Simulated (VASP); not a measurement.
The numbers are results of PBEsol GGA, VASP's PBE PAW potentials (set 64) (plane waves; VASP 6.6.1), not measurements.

Gaps are without spin-orbit coupling.

The volume per atom is 18.01 Å^3/atom, the band gap (over mesh and band path) comes out as 0.96 eV and the smallest direct gap (over mesh and band path) comes out as 1.30 eV.

Problem. Which relaxed crystal gives these values?
(A) BaZrO3, Pm-3m (221)
(B) AlInSb2, P-4m2 (115)
(C) Mg2ZnP2, P3m1 (156)
(D) Ga2O3, R-3c (167)

Solution. C, Mg2ZnP2, P3m1 (156)
